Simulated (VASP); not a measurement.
# CaMg (P6_3/mmc) in VASP: further runs

The runs below take CaMg through relaxation of cell and atoms, single point, with PBEsol.

Program: VASP 6.6.1. These are calculated values, not measurements. Logs are shortened: lines on timing, memory, paths and dates and some standing lists are left out, and cuts for length are marked.

## (1) The cell of the first run

It takes space group P6_3/mmc (No. 194, hexagonal). Conventional cell: a = 3.626 Å, b = 3.626 Å, c = 11.113 Å, α = 90.00°, β = 90.00°, γ = 120.00°. Within 4.6 Å of Ca (site symmetry -3m) lie 6 Mg at 3.48 Å and 6 Ca at 3.63 Å. Within 4.6 Å of Mg (site symmetry -6m2) lie 6 Ca at 3.48 Å and 6 Mg at 3.63 Å.

## (2) Relaxation of cell and atoms, PBEsol

INCAR reads:

```
SYSTEM = CaMg
  PREC = Accurate
  ENCUT = 600
  EDIFF = 1E-7
  ISMEAR = 1
  SIGMA = 0.05
  LREAL = .FALSE.
  LASPH = .TRUE.
  NELM = 120
  ALGO = Normal
  ISIF = 3
  LWAVE = .FALSE.
  LCHARG = .FALSE.
  GGA = PS
  IBRION = 2
  NSW = 80
  EDIFFG = -0.03
  GGA_COMPAT = .FALSE.
  NELMIN = 4
```

KPOINTS reads:

```
Automatic mesh
0
G
  7 7 2
  0 0 0
```

POSCAR reads:

```
CaMg
1.0
    3.6261581629      0.0000000000      0.0000000000
   -1.8130790815      3.1403450872      0.0000000000
    0.0000000000      0.0000000000     11.1130930281
Ca Mg
2 2
Direct
    0.0000000000      0.0000000000      0.0000000000
    0.0000000000      0.0000000000      0.5000000000
    0.3333333333      0.6666666667      0.2500000000
    0.6666666667      0.3333333333      0.7500000000
```

Potentials or basis: VASP PAW PBE potentials, release 64 (Ca_sv, Mg).

Run with:

```bash
> cat potpaw_PBE.64/Ca_sv/POTCAR potpaw_PBE.64/Mg/POTCAR > POTCAR
> mpirun -np 1 vasp_std > vasp.out
```

OUTCAR:

```text
SYSTEM = CaMg
   PREC = Accurate
   ENCUT = 600
   EDIFF = 1E-7
   ISMEAR = 1
   LREAL = .FALSE.
   LASPH = .TRUE.
   NELM = 120
   ISIF = 3
   GGA = PS
   IBRION = 2
   NSW = 80
   EDIFFG = -0.03
   NELMIN = 4

 ion  position               nearest neighbor table
   1  0.000  0.000  0.000-
   2  0.000  0.000  0.500-
   3  0.333  0.667  0.250-
   4  0.667  0.333  0.750-

  LATTYP: Found a hexagonal cell.
 ALAT       =     3.6261581629
 C/A-ratio  =     3.0647016839

  Lattice vectors:

 A1 = (   3.6261581629,   0.0000000000,   0.0000000000)
 A2 = (  -1.8130790815,   3.1403450872,   0.0000000000)
 A3 = (   0.0000000000,   0.0000000000,  11.1130930281)

Analysis of symmetry for initial positions (statically):
=====================================================================
 Subroutine PRICEL returns:
 Original cell was already a primitive cell.

 Routine SETGRP: Setting up the symmetry group for a
 hexagonal supercell.

 Subroutine GETGRP returns: Found 24 space group operations
 (whereof 12 operations were pure point group operations)
 out of a pool of 24 trial point group operations.

The static configuration has the point symmetry D_3d.
 The point group associated with its full space group is D_6h.

Analysis of symmetry for dynamics (positions and initial velocities):
=====================================================================
 Subroutine PRICEL returns:
 Original cell was already a primitive cell.

 Routine SETGRP: Setting up the symmetry group for a
 hexagonal supercell.

 Subroutine GETGRP returns: Found 24 space group operations
 (whereof 12 operations were pure point group operations)
 out of a pool of 24 trial point group operations.

The dynamic configuration has the point symmetry D_3d.
 The point group associated with its full space group is D_6h.

 Subroutine INISYM returns: Found 24 space group operations
 (whereof 12 operations are pure point group operations),
 and found     1 'primitive' translations

----------------------------------------------------------------------------------------

                                     Primitive cell

  volume of cell :     126.5491

  direct lattice vectors                    reciprocal lattice vectors
     3.626158163  0.000000000  0.000000000     0.275773961  0.159218171  0.000000000
    -1.813079081  3.140345087  0.000000000     0.000000000  0.318436341  0.000000000
     0.000000000  0.000000000 11.113093028     0.000000000  0.000000000  0.089983949
[... 68 lines left out ...]
   NGXF,Y,Z  is equivalent  to a cutoff of  27.51, 27.51, 26.93 a.u.
 SYSTEM =  CaMg
   PREC   = accura    normal or accurate (medium, high low for compatibility)
   ISTART =      0    job   : 0-new  1-cont  2-samecut
   ICHARG =      2    charge: 1-file 2-atom 10-const
   ISPIN  =      1    spin polarized calculation?
   LNONCOLLINEAR =      F non collinear calculations
   LSORBIT =      F    spin-orbit coupling
   LASPH  =      T    aspherical Exc in radial PAW
   ENCUT  =  600.0 eV  44.10 Ry    6.64 a.u.   7.24  7.24 22.20*2*pi/ulx,y,z
   NELM   =    120;   NELMIN=  4; NELMDL= -5     # of ELM steps
   EDIFF  = 0.1E-06   stopping-criterion for ELM
   LREAL  =      F    real-space projection
   EDIFFG = -.3E-01   stopping-criterion for IOM
   NSW    =     80    number of steps for IOM
   IBRION =      2    ionic relax: 0-MD 1-quasi-New 2-CG
   NFREE  =      1    steps in history (QN), initial steepest desc. (CG)
   ISIF   =      3    stress and relaxation
   ISYM   =      2    0-nonsym 1-usesym 2-fastsym
   POTIM  = 0.5000    time-step for ionic-motion
   TEBEG  =    0.0;   TEEND  =   0.0 temperature during run
   PSTRESS=    0.0 pullay stress
   NELECT =      24.0000    total number of electrons
   NUPDOWN=      -1.0000    fix difference up-down
   EMIN   =  10.00;   EMAX   =-10.00  energy-range for DOS
   EFERMI =   0.00;   METHOD = LEGACY
   ISMEAR =     1;   SIGMA  =   0.05  broadening in eV -4-tet -1-fermi 0-gaus
   EFERMI_NEDOS =   21; number of points for ismear=-14 and -15
   IALGO  =     38    algorithm
   IMIX   =      4    mixing-type and parameters
     AMIX     =   0.40;   BMIX     =  1.00
     AMIX_MAG =   1.60;   BMIX_MAG =  1.00
  volume/ion in A,a.u.               =      31.64       213.50
  Fermi-wavevector in a.u.,A,eV,Ry     =   0.940572  1.777424 12.036753  0.884676
  Thomas-Fermi vector in A             =   2.067997
   LORBIT       =      0    0 simple, 1 ext, 2 COOP (PROOUT), +10 PAW based schemes
   GGA     = PS    functional components
   LHFCALC =     F    Hartree Fock is set to
   AEXX    =    0.0000 exact exchange contribution
   IVDW    =     0    specifies the selected vdW correction
   LEPSILON=     F    determine dielectric tensor
   LRPA    =     F    only Hartree local field effects (RPA)
 conjugate gradient relaxation of ions
 non-spin polarized calculation
 Methfessel and Paxton  Order N= 1 SIGMA  =   0.05
  energy-cutoff  :      600.00
  volume of cell :      126.55
 maximum number of plane-waves:      4275
 NGX is ok and might be reduce to    30
   NGX = 15   NGY = 15   NGZ = 45

--------------------------------------- Ionic step        1  -------------------------------------------

 number of electron      24.0000002 magnetization

 Free energy of the ion-electron system (eV)
  ---------------------------------------------------
  ext. energy  EPLUGINS =         0.00000000
  ---------------------------------------------------
  free energy    TOTEN  =        -7.45607948 eV

  energy without entropy =       -7.45478985  energy(sigma->0) =       -7.45564960

------------------------ aborting loop because EDIFF is reached ----------------------------------------

  FORCE on cell =-STRESS in cart. coord.  units (eV):
  Direction    XX          YY          ZZ          XY          YZ          ZX
  --------------------------------------------------------------------------------------
  -------------------------------------------------------------------------------------
  Total       -0.0309005     -0.0309005      0.4102062      0.0000000      0.0000000     -0.0000000
  in kB       -0.3912163     -0.3912163      5.1934232      0.0000000      0.0000000     -0.0000000
  external PRESSURE =       1.4703302 kB  Pullay stress =       0.0000000 kB
[... 215 lines left out ...]
--------------------------------------- Ionic step        7  -------------------------------------------

 number of electron      23.9999999 magnetization

 Free energy of the ion-electron system (eV)
  ---------------------------------------------------
  ext. energy  EPLUGINS =         0.00000000
  ---------------------------------------------------
  free energy    TOTEN  =        -7.46014104 eV

  energy without entropy =       -7.46004988  energy(sigma->0) =       -7.46011065

 E-fermi :   2.2016     XC(G=0):  -8.1808

 val. band max:        2.1694835815   @ k =   0.4286   0.0000   0.0000
 cond. band min:       2.2028299006   @ k =   0.2857   0.2857   0.5000
 fundamental gap:      0.0333463191
 Fermi energy:         2.2016242142

 k-point     1 :       0.0000    0.0000    0.0000
  band No.  band energies     occupation
      1     -39.2616      2.00000
      2     -39.2616      2.00000
      3     -20.3479      2.00000
      4     -20.3458      2.00000
      5     -20.2385      2.00000
      6     -20.2385      2.00000
[... 324 lines left out ...]
  FREE ENERGIE OF THE ION-ELECTRON SYSTEM (eV)
  ---------------------------------------------------
  free  energy   TOTEN  =        -7.4601410365 eV

  energy  without entropy=       -7.4600498801  energy(sigma->0) =       -7.46011065

 reached required accuracy - stopping structural energy minimisation
```

Wall time 5.4 min (1 thread of Intel Xeon (Emerald Rapids), shared host); peak memory 0.3 GiB.

What came out:

| Item | Value |
| --- | --- |
| Free energy | -7.4601 eV |
| Relaxed volume | 31.70 Å³/atom |
| Relaxed cell | a = 3.606 Å, b = 3.606 Å, c = 11.256 Å, α = 90.00°, β = 90.00°, γ = 120.00° |
| Space group after relaxing (to 0.1 Å) | P6_3/mmc (No. 194) |
| Energy gained by relaxing | 1.0 meV/atom |
| Ionic steps | 7 |
| Pressure after relaxing | 0.0 GPa |
| Band gap on the k mesh | zero (bands 12 and 13 overlap by 0.63 eV) |

Step by step:
| step | energy change (eV) | largest force (eV/Å) | pressure (GPa) | volume (Å³) |
| --- | --- | --- | --- | --- |
| 1 | 0.0000 | 0.0000 | 0.15 | 126.55 |
| 2 | -0.0018 | 0.0000 | 0.01 | 127.08 |
| 3 | -0.0030 | 0.0000 | -0.23 | 128.08 |
| 4 | -0.0030 | 0.0000 | -0.18 | 127.86 |
| 5 | -0.0038 | 0.0000 | -0.11 | 127.33 |
| 6 | -0.0038 | 0.0000 | -0.11 | 127.34 |
| 7 | -0.0041 | 0.0000 | -0.01 | 126.79 |

Final structure:
```xyz
4
Lattice="3.6064 0.0000 0.0000 -1.8032 3.1233 0.0000 0.0000 0.0000 11.2559" Properties=species:S:1:pos:R:3 pbc="T T T"
Ca   -1.8032    3.1233   11.2559
Ca   -1.8032    3.1233    5.6280
Mg    0.0000    2.0822    2.8140
Mg    1.8032    1.0411    8.4419
```

Caveat: the PAW data sets were made with another functional, which shifts forces and pressure a little.

## (3) Single point, PBEsol

This run uses another cell than the first one, of 44.75 Å³/atom.

INCAR reads:

```
SYSTEM = CaMg
PREC = Accurate
ENCUT = 600
EDIFF = 1E-6
ISMEAR = 1
SIGMA = 0.05
LREAL = .False.
LASPH = .True.
NELM = 120
ALGO = Normal
ISIF = 2
LWAVE = .False.
LCHARG = .False.
GGA = PS
NBANDS = 20
GGA_COMPAT = .False.
```

KPOINTS reads:

```
regular mesh
0
Gamma
  4 4 3
  0 0 0
```

POSCAR reads:

```
CaMg
1.0
    5.6379394366      0.0000000000      0.0000000000
   -2.8189697183      4.8825987771      0.0000000000
    0.0000000000      0.0000000000      6.5026916309
Ca Mg
2 2
Direct
    0.3333333333      0.6666666667     -0.0625000564
    0.6666666667      0.3333333333      0.4374999436
    0.3333333333      0.6666666667      0.4375000564
    0.6666666667      0.3333333333      0.9375000564
```

Potentials or basis: VASP PAW PBE potentials, release 64 (Ca_sv, Mg).

Run with:

```bash
> cat potpaw_PBE.64/Ca_sv/POTCAR potpaw_PBE.64/Mg/POTCAR > POTCAR
> mpirun -np 1 vasp_std > vasp.out
```

OUTCAR:

```text
SYSTEM = CaMg
   PREC = Accurate
   ENCUT = 600
   EDIFF = 1E-6
   ISMEAR = 1
   LREAL = .False.
   LASPH = .True.
   NELM = 120
   ISIF = 2
   GGA = PS

 ion  position               nearest neighbor table
   1  0.333  0.667  0.937-   3 3.25   3 3.25   4 3.26   4 3.26   4 3.26
   2  0.667  0.333  0.437-   4 3.25   4 3.25   3 3.26   3 3.26   3 3.26
   3  0.333  0.667  0.438-   1 3.25   1 3.25   2 3.26   2 3.26   2 3.26
   4  0.667  0.333  0.938-   2 3.25   2 3.25   1 3.26   1 3.26   1 3.26

  LATTYP: Found a hexagonal cell.
 ALAT       =     5.6379394366
 C/A-ratio  =     1.1533808946
[... 366 lines left out ...]
  --------------------------------------------------------------------------------------
  -------------------------------------------------------------------------------------
  Total        0.0074156      0.0074156      0.0656838      0.0000000     -0.0000000      0.0000000
  in kB        0.0663735      0.0663735      0.5879013      0.0000000     -0.0000000      0.0000000
  external PRESSURE =       0.2402161 kB  Pullay stress =       0.0000000 kB

 VOLUME and BASIS-vectors are now :
 -----------------------------------------------------------------------------
  energy-cutoff  :      600.00
  volume of cell :      179.00
      direct lattice vectors                 reciprocal lattice vectors
     5.637939437  0.000000000  0.000000000     0.177369766  0.102404482  0.000000000
    -2.818969718  4.882598777  0.000000000     0.000000000  0.204808965  0.000000000
     0.000000000  0.000000000  6.502691631     0.000000000  0.000000000  0.153782473

 POSITION                                       TOTAL-FORCE (eV/Angst)
 -----------------------------------------------------------------------------------
     -0.00000      3.25507      6.09627         0.000000     -0.000000      0.000000
      2.81897      1.62753      2.84493        -0.000000      0.000000     -0.000000
     -0.00000      3.25507      2.84493        -0.000000      0.000000     -0.000000
      2.81897      1.62753      6.09627        -0.000000      0.000000      0.000000
 -----------------------------------------------------------------------------------
    total drift:                               -0.000000      0.000000      0.000007

  FREE ENERGIE OF THE ION-ELECTRON SYSTEM (eV)
  ---------------------------------------------------
  free  energy   TOTEN  =        -5.4264505305 eV

  energy  without entropy=       -5.4272899612  energy(sigma->0) =       -5.42673034
```

stdout:

```text
POSCAR found type information on POSCAR CaMg
 POSCAR found :  2 types and       4 ions
 scaLAPACK will be used
 -----------------------------------------------------------------------------
|                                                                             |
|                                                                             |
|     You enforced a specific xc type in the INCAR file but a different       |
|     I HOPE YOU KNOW WHAT YOU ARE DOING!                                     |
|                                                                             |
 -----------------------------------------------------------------------------

 LDA part: xc-table for (Slater+PW92), standard interpolation
 POSCAR, INCAR and KPOINTS ok, starting setup
 FFT: planning ... GRIDC
 FFT: planning ... GRID_SOFT
 FFT: planning ... GRID
 WAVECAR not read
 entering main loop
```

It took 27 s on 1 thread of Intel Xeon 8481C, shared host; peak memory 0.35 GiB.

What came out:

| Property | Result |
| --- | --- |
| Free energy | -5.4265 eV |
| Pressure | 0.0 GPa |
| Band gap on the k mesh | zero (bands 12 and 13 overlap by 0.77 eV) |

Caveat: the PAW data sets were made with another functional, which shifts forces and pressure a little.

## (4) Relaxation of cell and atoms, PBEsol

This run uses another cell than the first one, of 32.85 Å³/atom.

INCAR reads:

```
  PREC = Accurate
  ENCUT = 600
  EDIFF = 1E-7
  ISMEAR = 1
  SIGMA = 0.05
  LREAL = False
  LASPH = True
  NELM = 120
  ALGO = Normal
  ISIF = 3
  LWAVE = False
  LCHARG = False
  GGA = PS
  IBRION = 2
  NSW = 80
  EDIFFG = -0.03
  GGA_COMPAT = False
  NELMIN = 4
```

KPOINTS reads:

```
regular mesh
0
Gamma
  5 5 3
```

POSCAR reads:

```
CaMg
1.0
    4.5600000000      0.0000000000      0.0000000000
   -2.2800000000      3.9490758413      0.0000000000
    0.0000000000      0.0000000000      7.2960000000
Ca Mg
2 2
Direct
    0.0000000000      0.0000000000      0.0000000000
    0.0000000000      0.0000000000      0.5000000000
    0.3333333333      0.6666666667      0.2500000000
    0.6666666667      0.3333333333      0.7500000000
```

Run with:

```bash
> cat potpaw_PBE.64/Ca_sv/POTCAR potpaw_PBE.64/Mg/POTCAR > POTCAR
> mpirun -np 1 vasp_std > vasp.out
```

It took 7.9 min on 1 thread of Intel Xeon 8481C, shared host; peak memory 0.29 GiB.

The run converged. Its results:

* Free energy: -7.5477 eV
* Relaxed volume: 31.53 Å³/atom
* Relaxed cell: a = 3.615 Å, b = 3.615 Å, c = 11.148 Å, α = 90.00°, β = 90.00°, γ = 120.00°
* Space group after relaxing (to 0.1 Å): P6_3/mmc (No. 194)
* Energy gained by relaxing: 315.6 meV/atom
* Ionic steps: 17
* Pressure after relaxing: 0.0 GPa
* Band gap on the k mesh: zero (bands 12 and 13 overlap by 0.52 eV)

Stress tensor (GPa, compression positive):
```
 0.09  0.00  0.00
 0.00  0.09  0.00
 0.00  0.00 -0.07
```

The path:
| step | energy change (eV) | largest force (eV/Å) | pressure (GPa) | volume (Å³) |
| --- | --- | --- | --- | --- |
| 1 | 0.0000 | 0.0000 | 2.58 | 131.38 |
| 2 | -0.1652 | 0.0000 | 0.71 | 141.63 |
| 3 | -0.2046 | 0.0000 | -0.39 | 149.65 |
| 4 | -0.2049 | 0.0000 | -0.51 | 150.64 |
| 5 | -0.2336 | 0.0000 | -0.43 | 149.02 |
| 6 | -0.3146 | 0.0000 | -0.13 | 143.85 |
| 7 | -0.6354 | 0.0000 | 1.00 | 132.22 |
| 8 | -0.9080 | 0.0000 | 6.00 | 105.27 |
| 9 | -0.9878 | 0.0000 | 4.76 | 109.24 |
| 10 | -0.9958 | 0.0000 | 4.74 | 109.17 |
| 11 | -1.0156 | 0.0000 | 4.72 | 108.92 |
| 12 | -1.0307 | 0.0000 | 4.65 | 108.32 |
| 13 | -1.0493 | 0.0000 | 4.43 | 108.98 |
| 14 | -1.0999 | 0.0000 | 3.76 | 110.98 |
| 15 | -1.1790 | 0.0000 | 2.56 | 115.04 |
| 16 | -1.2573 | 0.0000 | 0.56 | 123.45 |
| 17 | -1.2622 | 0.0000 | 0.04 | 126.13 |

Final structure:
```cif
data_structure
_symmetry_space_group_name_H-M 'P 1'
_symmetry_Int_Tables_number 1
_cell_length_a 3.6145
_cell_length_b 3.6145
_cell_length_c 11.1476
_cell_angle_alpha 90.000
_cell_angle_beta 90.000
_cell_angle_gamma 120.000
_cell_volume 126.13
loop_
_atom_site_label
_atom_site_type_symbol
_atom_site_fract_x
_atom_site_fract_y
_atom_site_fract_z
_atom_site_occupancy
Ca1 Ca 0.00000 0.00000 0.00000 1
Ca2 Ca 0.00000 0.00000 0.50000 1
Mg1 Mg 0.33333 0.66667 0.25000 1
Mg2 Mg 0.66667 0.33333 0.75000 1
```

Levels at points of the mesh, in eV from the Fermi level:
| k point | band 9 | band 10 | band 11 | band 12 | band 13 | band 14 | band 15 | band 16 |
| --- | --- | --- | --- | --- | --- | --- | --- | --- |
| (0.00, 0.00, 0.00) | -5.10 | -4.15 | -3.33 | -0.69 | -0.21 | 1.71 | 2.80 | 2.80 |

Caveat: a cell axis changed by over 15 % at a fixed basis, so the end point is rough; the PAW data sets were made with another functional, which shifts forces and pressure a little.

## (5) Single point, PBEsol

INCAR reads:

```
  PREC = Accurate
  ENCUT = 600
  EDIFF = 1E-6
  ISMEAR = 1
  SIGMA = 0.05
  LREAL = F
  LASPH = T
  NELM = 120
  ALGO = Normal
  ISIF = 2
  LWAVE = F
  LCHARG = T
  GGA = PS
  LELF = T
  LVHAR = T
  NBANDS = 20
  GGA_COMPAT = F
```

KPOINTS is that of step 4.

POSCAR reads:

```
CaMg
1.0
    3.6261581629      0.0000000000      0.0000000000
   -1.8130790815      3.1403450872      0.0000000000
    0.0000000000      0.0000000000     11.1130930281
Ca Mg
2 2
Direct
    0.0000000000      0.0000000000      0.0000000000
    0.0000000000      0.0000000000      0.5000000000
    0.3333333333      0.6666666667      0.2500000000
    0.6666666667      0.3333333333      0.7500000000
```

Run with:

```bash
> cat potpaw_PBE.64/Ca_sv/POTCAR potpaw_PBE.64/Mg/POTCAR > POTCAR
> mpirun -np 1 vasp_std > vasp.out
```

Run time: 37 s. Hardware: 1 thread of Intel Xeon 8481C, shared host; peak memory 0.27 GiB.

It converged, with:

```
Free energy            : -7.5575 eV
Pressure               : 0.0 GPa
Band gap on the k mesh : zero (bands 12 and 13 overlap by 0.50 eV)
```

Stress tensor (GPa, compression positive):
```
-0.02  0.00  0.00
 0.00 -0.02  0.00
 0.00  0.00  0.08
```

Levels at points of the mesh, in eV from the Fermi level:
| k point | band 8 | band 9 | band 10 | band 11 | band 12 | band 13 | band 14 | band 15 | band 16 | band 17 |
| --- | --- | --- | --- | --- | --- | --- | --- | --- | --- | --- |
| (0.00, 0.00, 0.00) | -22.31 | -5.11 | -4.15 | -3.33 | -0.68 | -0.20 | 1.72 | 2.77 | 2.77 | 2.80 |

Caveat: the k points lie up to 0.40 Å⁻¹ apart, too coarse for converged energies and pressures of a metal; the PAW data sets were made with another functional, which shifts forces and pressure a little.

## (6) Overview

```csv
task,cell,k mesh,gap on the mesh (eV),pressure (GPa),relaxed volume (Å³/atom)
relaxation of cell and atoms,"relaxed from a = 3.626, b = 3.626, c = 11.113 Å, angles 90.0, 90.0, 120.0°, 4 atoms, atomic positions A",7 × 7 × 2,none,0.0,31.70
single point,"a = 5.638, b = 5.638, c = 6.503 Å, angles 90.0, 90.0, 120.0°, 4 atoms, atomic positions B",4 × 4 × 3,none,0.0,-
relaxation of cell and atoms,"relaxed from a = 4.560, b = 4.560, c = 7.296 Å, angles 90.0, 90.0, 120.0°, 4 atoms, atomic positions A",5 × 5 × 3,none,0.0,31.53
single point,"a = 3.626, b = 3.626, c = 11.113 Å, angles 90.0, 90.0, 120.0°, 4 atoms, atomic positions A",5 × 5 × 3,none,0.0,-
```

Alike in all rows: level PBEsol; potentials or basis VASP PAW PBE potentials, release 64 (Ca_sv, Mg); no spin polarisation; cutoff (eV) 600; smearing methfessel-paxton 0.05 eV.

Caveats: some runs use coarse meshes; the PAW data sets were made with another functional, which shifts forces and pressure a little; a cell axis changed by over 15 % at a fixed basis, so the end point is rough (at least some runs).

Absolute energies hang on the potentials; compare differences alone.

The gap in the log of VASP goes by the Fermi energy; the results here count the filled bands.